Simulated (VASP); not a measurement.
Data:

```
Tl
1.0
    1.73044    -2.99721     0.00000
    1.73044     2.99721     0.00000
    0.00000     0.00000     5.57751
Tl
2
Direct
  0.33333   0.66667   0.25000
  0.66667   0.33333   0.75000
```

All values below come from AM05 GGA, VASP's PBE PAW potentials (set 64) (plane waves; VASP 6.6.1). Numerical set-up: 520 eV cut-off, 12×12×7 Γ-centred mesh, first-order Methfessel-Paxton smearing of 0.10 eV, potentials Tl_d.

Task: The ions and cell shape at fixed volume are relaxed. Give the cell that the relaxation ends in.

Result: 
```
Tl
1.0
    1.76063    -3.04950     0.00000
    1.76063     3.04950     0.00000
    0.00000     0.00000     5.38786
Tl
2
Direct
  0.33333   0.66667   0.25000
  0.66667   0.33333   0.75000
```
Space group P6_3/mmc (194), at a tolerance of 0.03 Å.

Task: How much energy does the relaxation gain?

Result: The energy (σ→0) changes by -5.4 meV/atom, in 6 ionic steps.

```
step  E(σ→0) (eV)  max force (eV/Å)  pressure (GPa)  volume (Å³)
----  -----------  ----------------  --------------  -----------
1         -4.6261             0.000            0.01        57.86
2         -4.6300             0.000            0.02        57.86
3         -4.6350             0.000            0.11        57.86
4         -4.6340             0.000            0.31        57.86
5         -4.6368             0.000            0.19        57.86
6         -4.6368             0.000            0.21        57.86
```

The compound is Tl in the hcp structure. This run relaxes it. Symmetry was kept, so distortions that lower it aren't found.
